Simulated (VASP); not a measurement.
Input:

```
BaTiO3
1.0
    4.01567     0.00000     0.00000
    0.00000     4.01567     0.00000
    0.00000     0.00000     4.01567
Ba Ti O
1 1 3
Direct
  0.00000   0.00000   0.00000
  0.50000   0.50000   0.50000
  0.50000   0.00000   0.50000
  0.00000   0.50000   0.50000
  0.50000   0.50000   0.00000
```

Level of theory: revTPSS meta-GGA, VASP's PBE PAW potentials (set 64) (plane waves; VASP). Numerical set-up: 520 eV cut-off, 6×6×6 Γ-centred mesh, tetrahedra with Blöchl corrections, potentials Ba_sv Ti_sv O.

Unless said otherwise, spin-orbit coupling is left out, though it shifts the bands of the heavy elements here.

Q: Tabulate the total density of states (states/eV per cell) against energy (eV; zero at the valence-band maximum or, without a gap, the Fermi level).

A: 
(E (eV), DOS (states/eV)): (-9.97, 8.08); (-9.37, 0.00); (-8.65, 0.00); (-8.05, 0.00); (-7.45, 0.00); (-6.85, 0.00); (-6.13, 0.00); (-5.53, 0.00); (-4.93, 0.00); (-4.21, 2.23); (-3.61, 4.17); (-3.01, 4.06); (-2.29, 3.83); (-1.69, 3.99); (-1.09, 4.95); (-0.49, 4.44); (0.23, 0.00); (0.83, 0.00); (1.42, 0.00); (2.14, 0.75); (2.74, 1.87); (3.34, 5.20); (3.94, 2.61); (4.66, 1.30); (5.26, 0.99)
Within 2 eV below the valence-band maximum the largest weight inside VASP's projection spheres is O p.

The compound is BaTiO3 in the cubic perovskite structure, the ideal cubic form; the compound distorts at low or room temperature. It was relaxed first.
